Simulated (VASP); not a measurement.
# BaFeO2 (P6/mmm) in VASP: a series of runs

Runs on BaFeO2. Level: PBE. Tasks: relaxation of cell and atoms.

All numbers are computed with VASP 6.6.1; they aren't measurements. Logs are shortened: lines on timing, memory, paths and dates and some standing lists are left out, and cuts for length are marked.

## 1. The crystal as given

The structure is hexagonal, space group P6/mmm (No. 191). Conventional cell: a = 3.348 Å, b = 3.348 Å, c = 7.645 Å, α = 90.00°, β = 90.00°, γ = 120.00°. Ba (site symmetry 6/mmm) is surrounded by 6 Ba at 3.35 Å and 2 Fe at 3.82 Å. Fe (site symmetry 6/mmm) is surrounded by 6 O at 1.93 Å. Around O (site symmetry -6m2) lie 3 Fe at 1.93 Å and 3 O at 1.93 Å.

The cell was built by a generator and needn't be a form met in nature.

## 2. Relaxation of cell and atoms, PBE, collinear spin, ferromagnetic start

Contents of INCAR:

```
SYSTEM = BaFeO2
ALGO = Fast
EDIFF = 1E-4
EDIFFG = -0.08
ENCUT = 520
GGA = PE
IBRION = 2
ISIF = 3
ISMEAR = 0
ISPIN = 2
LASPH = .TRUE.
LCHARG = .FALSE.
LMAXMIX = 4
LORBIT = 11
LREAL = .FALSE.
LWAVE = .FALSE.
MAGMOM = 0 3 0 0
NELM = 60
NSW = 24
PREC = Normal
SIGMA = 0.15
```

Contents of KPOINTS:

```
k-points
0
G
  5 5 2
  0 0 0
```

Contents of POSCAR:

```
BaFeO2
1.0
    3.3477691800      0.0000000000      0.0000000000
   -1.6738845900      2.8992531600      0.0000000000
    0.0000000000      0.0000000000      7.6449451100
Ba Fe O
1 1 2
Direct
    0.0000000000      0.0000000000      0.0000000000
    0.0000000000      0.0000000000      0.5000000000
    0.3333333300      0.6666666700      0.5000000000
    0.6666666700      0.3333333300      0.5000000000
```

Potentials or basis: VASP PAW PBE potentials, release 64 (Ba_sv, Fe, O).

Run with:

```sh
> cat potpaw_PBE.64/Ba_sv/POTCAR potpaw_PBE.64/Fe/POTCAR potpaw_PBE.64/O/POTCAR > POTCAR
> mpirun -np 1 vasp_std > vasp.out
```

OUTCAR:

```text
SYSTEM = BaFeO2
   EDIFF = 1E-4
   EDIFFG = -0.08
   ENCUT = 520
   GGA = PE
   IBRION = 2
   ISIF = 3
   ISMEAR = 0
   ISPIN = 2
   LASPH = .TRUE.
   LORBIT = 11
   LREAL = .FALSE.
   NELM = 60
   NSW = 24
   PREC = Normal

 ion  position               nearest neighbor table
   1  0.000  0.000  0.000-   2 3.82   2 3.82
   2  0.000  0.000  0.500-   3 1.93   4 1.93   4 1.93   3 1.93   4 1.93   3 1.93   1 3.82   1 3.82

   3  0.333  0.667  0.500-   2 1.93   4 1.93   4 1.93   2 1.93   2 1.93   4 1.93
   4  0.667  0.333  0.500-   2 1.93   3 1.93   3 1.93   2 1.93   2 1.93   3 1.93

  LATTYP: Found a hexagonal cell.
 ALAT       =     3.3477691800
 C/A-ratio  =     2.2835938498

  Lattice vectors:

 A1 = (   3.3477691800,   0.0000000000,   0.0000000000)
 A2 = (  -1.6738845900,   2.8992531600,   0.0000000000)
 A3 = (   0.0000000000,   0.0000000000,   7.6449451100)

Analysis of symmetry for initial positions (statically):
=====================================================================
 Subroutine PRICEL returns:
 Original cell was already a primitive cell.

 Routine SETGRP: Setting up the symmetry group for a
 hexagonal supercell.

 Subroutine GETGRP returns: Found 24 space group operations
 (whereof 24 operations were pure point group operations)
 out of a pool of 24 trial point group operations.

The static configuration has the point symmetry D_6h.

Analysis of symmetry for dynamics (positions and initial velocities):
=====================================================================
 Subroutine PRICEL returns:
 Original cell was already a primitive cell.

 Routine SETGRP: Setting up the symmetry group for a
 hexagonal supercell.

 Subroutine GETGRP returns: Found 24 space group operations
 (whereof 24 operations were pure point group operations)
 out of a pool of 24 trial point group operations.

The dynamic configuration has the point symmetry D_6h.

Analysis of structural, dynamic, and magnetic symmetry:
=====================================================================
 Subroutine PRICEL returns:
 Original cell was already a primitive cell.

 Routine SETGRP: Setting up the symmetry group for a
 hexagonal supercell.

 Subroutine GETGRP returns: Found 24 space group operations
 (whereof 24 operations were pure point group operations)
 out of a pool of 24 trial point group operations.

The overall configuration has the point symmetry D_6h.

 Subroutine INISYM returns: Found 24 space group operations
[... 122 lines left out ...]
  volume of cell :       74.20
 maximum number of plane-waves:      2003
   NGX = 13   NGY = 13   NGZ = 29

--------------------------------------- Ionic step        1  -------------------------------------------

 number of electron      29.9999998 magnetization       2.2312217

 Free energy of the ion-electron system (eV)
  ---------------------------------------------------
  ext. energy  EPLUGINS =         0.00000000
  ---------------------------------------------------
  free energy    TOTEN  =       -12.57584943 eV

  energy without entropy =      -12.54715760  energy(sigma->0) =      -12.56150352

------------------------ aborting loop EDIFF was not reached (unconverged)  ----------------------------

  FORCE on cell =-STRESS in cart. coord.  units (eV):
  Direction    XX          YY          ZZ          XY          YZ          ZX
  --------------------------------------------------------------------------------------
  -------------------------------------------------------------------------------------
  Total       20.4266197     20.4266198     -1.9578546      0.0000000     -0.0000000      0.0000000
  in kB      441.0532930    441.0532942    -42.2741609      0.0000000     -0.0000000      0.0000000
  external PRESSURE =     279.9441421 kB  Pullay stress =       0.0000000 kB
[... 95 lines left out ...]
  FREE ENERGIE OF THE ION-ELECTRON SYSTEM (eV)
  ---------------------------------------------------
  free  energy   TOTEN  =       -19.3118833813 eV

  energy  without entropy=      -19.2893294592  energy(sigma->0) =      -19.30060642

 E-fermi :   3.5238     XC(G=0):  -9.6050

 val. band max:        3.4994807354   @ k =   0.2000   0.0000   0.0000
 cond. band min:       3.5691785505   @ k =   0.4000  -0.0000   0.0000
 fundamental gap:      0.0696978150
 Fermi energy:         3.5237920391

 spin component 1

 k-point     1 :       0.0000    0.0000    0.0000
  band No.  band energies     occupation
      1     -25.6586      1.00000
      2     -16.1490      1.00000
      3     -12.1100      1.00000
      4     -10.8936      1.00000
      5      -9.9599      1.00000
      6      -9.9599      1.00000
[... 472 lines left out ...]
     20       5.3456      0.00000
     21       5.8408      0.00000

[... ionic steps 4 to 10 ...]

--------------------------------------- Ionic step       11  -------------------------------------------

 number of electron      29.9999985 magnetization       1.4105934

------------------------ aborting loop because EDIFF is reached ----------------------------------------
[... 71 lines left out ...]
--------------------------------------- Ionic step       13  -------------------------------------------

 number of electron      29.9999972 magnetization       1.3397260

 Free energy of the ion-electron system (eV)
  ---------------------------------------------------
  ext. energy  EPLUGINS =         0.00000000
  ---------------------------------------------------
  free energy    TOTEN  =       -20.83529754 eV

  energy without entropy =      -20.80815595  energy(sigma->0) =      -20.82172675

 E-fermi :   4.6525     XC(G=0): -10.5378

 val. band max:        4.6479163688   @ k =   0.2000   0.0000   0.5000
 cond. band min:       4.6966250894   @ k =   0.2000   0.2000   0.0000
 fundamental gap:      0.0487087206
 Fermi energy:         4.6524589398

 spin component 1

 k-point     1 :       0.0000    0.0000    0.0000
  band No.  band energies     occupation
      1     -24.3443      1.00000
      2     -15.3210      1.00000
      3     -11.2442      1.00000
      4      -9.7684      1.00000
      5      -8.6329      1.00000
      6      -8.6329      1.00000
[... 503 lines left out ...]
  FREE ENERGIE OF THE ION-ELECTRON SYSTEM (eV)
  ---------------------------------------------------
  free  energy   TOTEN  =       -20.8352975418 eV

  energy  without entropy=      -20.8081559549  energy(sigma->0) =      -20.82172675

 reached required accuracy - stopping structural energy minimisation

 total charge

# of ion       s       p       d       tot
------------------------------------------
    1        2.045   5.503   0.614   8.162
    2        0.355   0.388   6.301   7.043
    3        1.609   3.250   0.000   4.859
    4        1.609   3.250   0.000   4.859
--------------------------------------------------
tot          5.619  12.390   6.914  24.923

 magnetization (x)

# of ion       s       p       d       tot
------------------------------------------
    1       -0.027   0.024  -0.165  -0.168
    2        0.014   0.009   1.872   1.894
    3        0.005  -0.116   0.000  -0.111
    4        0.005  -0.116   0.000  -0.111
--------------------------------------------------
tot         -0.003  -0.200   1.706   1.504
```

CONTCAR:

```text
BaFeO2
   1.00000000000000
     3.6744303222585133   -0.0000000000000000   -0.0000000000000000
    -1.8372151611292566    3.1821500087884798    0.0000000000000000
     0.0000000000000000   -0.0000000000000000    5.3649493178561665
  Ba              Fe              O
     1     1     2
Direct
     0.0000000000000000    0.0000000000000000    0.0000000000000000
     0.0000000000000000    0.0000000000000000    0.5000000000000000
     0.3333333300000021    0.6666666699999979    0.5000000000000000
     0.6666666699999979    0.3333333300000021    0.5000000000000000

  0.00000000E+00  0.00000000E+00  0.00000000E+00
  0.00000000E+00  0.00000000E+00  0.00000000E+00
  0.00000000E+00  0.00000000E+00  0.00000000E+00
  0.00000000E+00  0.00000000E+00  0.00000000E+00
```

Run time: 3.3 min. Hardware: 1 thread of Intel Xeon 6975P-C (Granite Rapids), shared host; peak memory 0.19 GiB.

Results:

```yaml
Free_energy: -20.8353 eV
Relaxed_volume: 15.68 Å³/atom
Relaxed_cell: a = 3.674 Å, b = 3.674 Å, c = 5.365 Å, α = 90.00°, β = 90.00°, γ = 120.00°
Space_group_after_relaxing_to_0.05_Å: P6/mmm (No. 191)
Energy_gained_by_relaxing: 2064.9 meV/atom
Ionic_steps: 13
Pressure_after_relaxing: 0.1 GPa
Band_gap_on_the_k_mesh: none (metal or under the smearing width)
Net_moment: 1.34 μB per cell
Site_moments: Ba -0.17; Fe +1.89; O -0.11 μB
Valence_electrons_inside_the_program's_atomic_spheres: Ba 8.16; Fe 7.04; O 4.86
```

Stress tensor (GPa, compression positive):
```
-0.07  0.00  0.00
 0.00 -0.07  0.00
 0.00  0.00  0.28
```

Step by step:
| step | energy change (eV) | largest force (eV/Å) | pressure (GPa) | volume (Å³) |
| --- | --- | --- | --- | --- |
| 1 | 0.0000 | 0.0000 | 27.99 | 74.20 |
| 2 | -5.9679 | 0.0000 | -14.01 | 112.54 |
| 3 | -6.7360 | 0.0000 | -12.19 | 105.77 |
| 4 | -7.4693 | 0.0000 | -7.85 | 95.53 |
| 5 | -7.6684 | 0.0000 | -2.63 | 87.78 |
| 6 | -7.8254 | 0.0000 | -2.37 | 84.52 |
| 7 | -8.2069 | 0.0000 | -1.33 | 75.59 |
| 8 | -7.9936 | 0.0000 | 3.65 | 57.16 |
| 9 | -8.2265 | 0.0000 | -2.85 | 66.28 |
| 10 | -8.2470 | 0.0000 | -0.90 | 63.34 |
| 11 | -8.2510 | 0.0000 | -1.59 | 63.97 |
| 12 | -8.2402 | 0.0000 | 3.06 | 60.92 |
| 13 | -8.2594 | 0.0000 | 0.05 | 62.73 |

Final structure:
```cif
data_structure
_symmetry_space_group_name_H-M 'P 1'
_symmetry_Int_Tables_number 1
_cell_length_a 3.6744
_cell_length_b 3.6744
_cell_length_c 5.3649
_cell_angle_alpha 90.000
_cell_angle_beta 90.000
_cell_angle_gamma 120.000
_cell_volume 62.73
loop_
_atom_site_label
_atom_site_type_symbol
_atom_site_fract_x
_atom_site_fract_y
_atom_site_fract_z
_atom_site_occupancy
Ba1 Ba 0.00000 0.00000 0.00000 1
Fe1 Fe 0.00000 0.00000 0.50000 1
O1 O 0.33333 0.66667 0.50000 1
O2 O 0.66667 0.33333 0.50000 1
```

Caveat: the k mesh is coarse (spacing up to 0.43 Å⁻¹), so the values aren't converged; the volume moved by over 15 % at a fixed basis, so the end points are rough; a cell with one magnetic atom can't hold antiferromagnetic order, which such compounds often take; semilocal functionals often make such compounds metallic where correlation or magnetic order opens a gap, which also shifts bond lengths; the relaxation stopped at a loose force limit of 0.08 eV/Å, so its end isn't a converged minimum. With open d or f shells a metallic result of PBE can be an artefact of self-interaction; +U or a hybrid may open a gap.

## 3. Relaxation of cell and atoms, PBE, collinear spin, ferromagnetic start

This run uses another cell than the first one, of 13.46 Å³/atom, 0.725 times its volume.

INCAR is that of step 2.

Contents of KPOINTS:

```
k-points
0
G
  5 5 5
  0 0 0
```

Contents of POSCAR:

```
BaFeO2
1.0
    1.6526098100      0.9541347200      5.6897149600
   -1.6526098100      0.9541347200      5.6897149600
    0.0000000000     -1.9082694400      5.6897149600
Ba Fe O
1 1 2
Direct
    0.0000000000      0.0000000000      0.0000000000
    0.5000000000      0.5000000000      0.5000000000
    0.7703652400      0.7703652400      0.7703652400
    0.2296347600      0.2296347600      0.2296347600
```

Potentials or basis: VASP PAW PBE potentials, release 64 (Ba_sv, Fe, O).

Run with:

```sh
> cat potpaw_PBE.64/Ba_sv/POTCAR potpaw_PBE.64/Fe/POTCAR potpaw_PBE.64/O/POTCAR > POTCAR
> mpirun -np 1 vasp_std > vasp.out
```

OUTCAR:

```text
SYSTEM = BaFeO2
   EDIFF = 1E-4
   EDIFFG = -0.08
   ENCUT = 520
   GGA = PE
   IBRION = 2
   ISIF = 3
   ISMEAR = 0
   ISPIN = 2
   LASPH = .TRUE.
   LORBIT = 11
   LREAL = .FALSE.
   NELM = 60
   NSW = 24
   PREC = Normal

 ion  position               nearest neighbor table
   1  0.000  0.000  0.000-   3 2.60   3 2.60   4 2.60   4 2.60   3 2.60   4 2.60   2 3.43   2 3.43
                             2 3.43   2 3.43   2 3.43   2 3.43
   2  0.500  0.500  0.500-   4 2.19   4 2.19   3 2.19   3 2.19   4 2.19   3 2.19   1 3.43   1 3.43
                             1 3.43   1 3.43   1 3.43   1 3.43
   3  0.770  0.770  0.770-   2 2.19   2 2.19   2 2.19   1 2.60   1 2.60   1 2.60
   4  0.230  0.230  0.230-   2 2.19   2 2.19   2 2.19   1 2.60   1 2.60   1 2.60

  LATTYP: Found a trigonal (rhomboedric) cell.
 ALAT       =     6.0011955954
 COS(alpha) =     0.8483316068

  Lattice vectors:

 A1 = (   1.6526098100,   0.9541347200,   5.6897149600)
 A2 = (  -1.6526098100,   0.9541347200,   5.6897149600)
 A3 = (   0.0000000000,  -1.9082694400,   5.6897149600)

Analysis of symmetry for initial positions (statically):
=====================================================================
 Subroutine PRICEL returns:
 Original cell was already a primitive cell.

 Routine SETGRP: Setting up the symmetry group for a
 trigonal (rhombohedral) supercell.

 Subroutine GETGRP returns: Found 12 space group operations
 (whereof 12 operations were pure point group operations)
[... 368 lines left out ...]

 number of electron      29.9999990 magnetization       4.0000000

 Free energy of the ion-electron system (eV)
  ---------------------------------------------------
  ext. energy  EPLUGINS =         0.00000000
  ---------------------------------------------------
  free energy    TOTEN  =       -25.75650152 eV

  energy without entropy =      -25.75423359  energy(sigma->0) =      -25.75536755

 E-fermi :   4.5392     XC(G=0): -10.8006

 val. band max:        4.3602850415   @ k =   0.2000   0.2000   0.0000
 cond. band min:       4.7083080830   @ k =   0.0000   0.0000   0.0000
 fundamental gap:      0.3480230415
 Fermi energy:         4.5391801043

 spin component 1

 k-point     1 :       0.0000    0.0000    0.0000
  band No.  band energies     occupation
      1     -23.4222      1.00000
      2     -13.7137      1.00000
      3     -13.5818      1.00000
      4      -7.6848      1.00000
      5      -7.3610      1.00000
      6      -7.3610      1.00000
[... 445 lines left out ...]
     20       8.0622      0.00000
     21       9.3298      0.00000
 Fermi energy:         4.5391801043

 spin component 2

 k-point     1 :       0.0000    0.0000    0.0000
  band No.  band energies     occupation
      1     -23.4339      1.00000
      2     -13.3989      1.00000
      3     -13.3116      1.00000
      4      -7.6485      1.00000
      5      -7.3820      1.00000
      6      -7.3820      1.00000
[... 476 lines left out ...]
  FREE ENERGIE OF THE ION-ELECTRON SYSTEM (eV)
  ---------------------------------------------------
  free  energy   TOTEN  =       -25.7565015171 eV

  energy  without entropy=      -25.7542335925  energy(sigma->0) =      -25.75536755

 reached required accuracy - stopping structural energy minimisation

 total charge

# of ion       s       p       d       tot
------------------------------------------
    1        2.022   5.620   0.446   8.088
    2        0.277   0.282   5.956   6.515
    3        1.567   3.376   0.000   4.943
    4        1.567   3.376   0.000   4.943
--------------------------------------------------
tot          5.432  12.655   6.402  24.489

 magnetization (x)

# of ion       s       p       d       tot
------------------------------------------
    1        0.001   0.005  -0.034  -0.028
    2        0.016   0.018   3.563   3.596
    3        0.011   0.161   0.000   0.172
    4        0.011   0.161   0.000   0.172
--------------------------------------------------
tot          0.039   0.346   3.529   3.913
```

OSZICAR:

```text
N       E                     dE             d eps       ncg     rms          rms(c)
DAV:   1     0.264334408414E+03    0.26433E+03   -0.14550E+04  1596   0.148E+03
DAV:   2    -0.461328489501E+01   -0.26895E+03   -0.24836E+03  1718   0.359E+02
DAV:   3    -0.337763636044E+02   -0.29163E+02   -0.27685E+02  2060   0.124E+02
[... 57 lines left out ...]
DAV:   1    -0.257870067761E+02   -0.40290E-01   -0.37289E+00  1641   0.148E+01    0.143E+00
RMM:   2    -0.257650776948E+02    0.21929E-01   -0.43195E-02  1623   0.209E+00    0.920E-01
RMM:   3    -0.257576143172E+02    0.74634E-02   -0.23768E-02  1686   0.143E+00    0.867E-01
RMM:   4    -0.257561776780E+02    0.14366E-02   -0.76315E-03  1827   0.676E-01    0.168E-01
RMM:   5    -0.257564683975E+02   -0.29072E-03   -0.22025E-03  1832   0.284E-01    0.924E-02
RMM:   6    -0.257565015171E+02   -0.33120E-04   -0.44522E-04  1358   0.154E-01
   6 F= -.25756502E+02 E0= -.25755368E+02  d E =-.461649E-01  mag=     4.0000
```

CONTCAR:

```text
BaFeO2
   1.00000000000000
     1.7558828320309017    1.0137594273230195    5.6020152333912980
    -1.7558828320309017    1.0137594273230195    5.6020152333912980
     0.0000000000000000   -2.0275188546460390    5.6020152333912980
  Ba              Fe              O
     1     1     2
Direct
     0.0000000000000000    0.0000000000000000    1.0000000000000000
     0.5000000000000000    0.5000000000000000    0.5000000000000000
     0.7713090778644064    0.7713090778644064    0.7713090778644064
     0.2286909221355937    0.2286909221355937    0.2286909221355937

  0.00000000E+00  0.00000000E+00  0.00000000E+00
  0.00000000E+00  0.00000000E+00  0.00000000E+00
  0.00000000E+00  0.00000000E+00  0.00000000E+00
  0.00000000E+00  0.00000000E+00  0.00000000E+00
```

Run time: 2.1 min. Hardware: 1 thread of Intel Xeon 6975P-C (Granite Rapids), shared host; peak memory 0.28 GiB.

What came out:

- Free energy: -25.7565 eV
- Relaxed volume: 14.96 Å³/atom
- Relaxed cell: a = 5.958 Å, b = 5.958 Å, c = 5.958 Å, α = 34.28°, β = 34.28°, γ = 34.28°
- Space group after relaxing (to 0.05 Å): R-3m (No. 166)
- Energy gained by relaxing: 68.7 meV/atom
- Ionic steps: 6
- Pressure after relaxing: -0.6 GPa
- Largest force after relaxing: 0.043 eV/Å
- Band gap on the k mesh: 0.35 eV, indirect (least direct gap 0.50 eV)
- Net moment: 4.00 μB per cell
- Site moments: Ba -0.03; Fe +3.60; O +0.17 μB
- Valence electrons inside the program's atomic spheres: Ba 8.09; Fe 6.51; O 4.94

Forces on the atoms (eV/Å):
```
Ba   0.000  0.000  0.000
Fe   0.000  0.000  0.000
O    0.000  0.000  0.043
O    0.000  0.000 -0.043
```

The path:
| step | energy change (eV) | largest force (eV/Å) | pressure (GPa) | volume (Å³) |
| --- | --- | --- | --- | --- |
| 1 | 0.0000 | 0.4231 | 12.66 | 53.83 |
| 2 | -0.1810 | 0.1726 | -5.54 | 62.53 |
| 3 | -0.2289 | 0.0027 | -0.34 | 59.56 |
| 4 | -0.2285 | 0.0267 | -1.21 | 59.80 |
| 5 | -0.2650 | 0.0066 | -0.72 | 59.84 |
| 6 | -0.2747 | 0.0429 | -0.57 | 59.83 |

Final structure:
```
Ba Fe O
1.0
     1.75588    1.01376    5.60202
    -1.75588    1.01376    5.60202
     0.00000   -2.02752    5.60202
Ba Fe O
1 1 2
Direct
  0.00000 0.00000 0.00000
  0.50000 0.50000 0.50000
  0.77131 0.77131 0.77131
  0.22869 0.22869 0.22869
```

Levels at points of the mesh, in eV from the valence-band top:
Spin up:
```
           k point  band 14  band 15  band 16  band 17  band 18  band 19  band 20  band 21
(0.00, 0.00, 0.00)    -2.09    -1.98    -1.22    -1.22     1.27     2.66     4.08     4.08
```
Spin down:
```csv
k point,band 9,band 10,band 11,band 12,band 13,band 14,band 15,band 16,band 17,band 18
"(0.00, 0.00, 0.00)",-3.93,-2.26,-2.26,-1.71,-0.16,0.35,0.35,1.50,1.58,1.58
```

Caveat: the k mesh is coarse (spacing up to 0.45 Å⁻¹), so the values aren't converged; spin-orbit coupling is left out, which moves the levels of the heavy elements; an odd mesh through Γ misses points on the zone boundary, where band edges often lie; a cell with one magnetic atom can't hold antiferromagnetic order, which such compounds often take; the relaxation stopped at a loose force limit of 0.08 eV/Å, so its end isn't a converged minimum.
